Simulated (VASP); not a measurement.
EuMo: relaxation of cell and atoms with LDA

The system is EuMo.

```xyz
2
Lattice="3.5314 0.0000 0.0000 0.0000 3.5314 0.0000 0.0000 0.0000 3.5314" Properties=species:S:1:pos:R:3 pbc="T T T"
Eu    1.7657    1.7657    1.7657
Mo    0.0000    0.0000    0.0000
```

The cell was built by a generator and needn't be a form met in nature.

```yaml
Program: VASP 6.6.1
Task: relaxation of cell and atoms
Functional: LDA
Potentials_or_basis: VASP PAW PBE potentials, release 64 (Eu, Mo_sv)
Cutoff: 600 eV
k_mesh: 6 × 6 × 6
Occupations: fermi-dirac, width 0.05 eV
Spin: collinear spin, ferromagnetic start
Starting_moments: "[7.0, 1.0] μB"
Further_INCAR_settings: ALGO = Normal; EDIFF = 1e-07; NBANDS = 40; IMIX = 1; AMIX = 0.1; IBRION = 2; EDIFFG = -0.02; NSW = 60; ISIF = 3
```

```yaml
Relaxed_volume: 19.54 Å³/atom
Relaxed_cell: a = 3.393 Å, b = 3.393 Å, c = 3.393 Å, α = 90.00°, β = 90.00°, γ = 90.00°
Space_group_after_relaxing_to_0.05_Å: Pm-3m (No. 221)
Energy_gained_by_relaxing: 77.4 meV/atom
Ionic_steps: 3
Pressure_after_relaxing: -0.1 GPa
Band_gap_on_the_k_mesh: none (metal or under the smearing width)
Net_moment: 6.14 μB per cell
Site_moments: Eu +6.27; Mo -0.36 μB
Valence_electrons_inside_the_program's_atomic_spheres: Eu 14.94; Mo 12.51
```

The path:
| step | energy change (eV) | largest force (eV/Å) | pressure (GPa) | volume (Å³) |
| --- | --- | --- | --- | --- |
| 1 | 0.0000 | 0.0000 | -8.89 | 44.04 |
| 2 | -0.1059 | 0.0000 | 7.07 | 36.70 |
| 3 | -0.1548 | 0.0000 | -0.10 | 39.08 |

Final structure:
```xyz
2
Lattice="3.3934 0.0000 0.0000 0.0000 3.3934 0.0000 0.0000 0.0000 3.3934" Properties=species:S:1:pos:R:3 pbc="T T T"
Eu    1.6967    1.6967    1.6967
Mo    0.0000    0.0000    0.0000
```

Levels at points of the mesh, in eV from the Fermi level:
Spin up:
| k point | band 14 | band 15 | band 16 | band 17 | band 18 | band 19 | band 20 | band 21 | band 22 | band 23 |
| --- | --- | --- | --- | --- | --- | --- | --- | --- | --- | --- |
| (0.00, 0.00, 0.00) | -0.69 | -0.60 | -0.60 | -0.60 | -0.59 | 0.34 | 0.34 | 0.34 | 4.15 | 4.15 |
| (0.50, 0.00, 0.00) | -0.99 | -0.81 | -0.49 | -0.49 | 0.11 | 0.53 | 0.95 | 0.95 | 1.63 | 3.08 |
| (0.50, 0.50, 0.00) | -0.78 | -0.66 | -0.62 | -0.62 | -0.49 | -0.47 | 2.23 | 2.69 | 3.82 | 3.82 |
| (0.50, 0.50, 0.50) | -0.52 | -0.52 | -0.41 | -0.41 | -0.41 | -0.30 | -0.30 | -0.30 | 2.32 | 2.32 |
Spin down:
| k point | band 9 | band 10 | band 11 | band 12 | band 13 | band 14 | band 15 | band 16 |
| --- | --- | --- | --- | --- | --- | --- | --- | --- |
| (0.00, 0.00, 0.00) | -4.73 | -3.33 | -3.33 | 0.28 | 0.28 | 0.28 | 3.39 | 3.39 |
| (0.50, 0.00, 0.00) | -2.04 | -1.13 | -1.12 | 0.10 | 0.10 | 0.56 | 1.20 | 2.56 |
| (0.50, 0.50, 0.00) | -3.49 | -2.76 | -1.34 | -1.34 | 2.01 | 2.69 | 2.90 | 2.90 |
| (0.50, 0.50, 0.50) | -0.21 | -0.21 | -0.21 | -0.03 | -0.03 | -0.03 | 2.10 | 2.10 |

Run time: 12 min on 1 thread of AMD EPYC 9R45 96-Core Processor (Zen 5), with other jobs on the host, peak memory 0.18 GiB.

Caveat: the PAW data sets were made with another functional, which shifts forces and pressure a little; spin-orbit coupling is left out, which moves the levels of the heavy elements; without U or exact exchange the f levels are misplaced, which can close gaps and shift moments and volumes. The state reached can hang on the start; a lower one may exist.
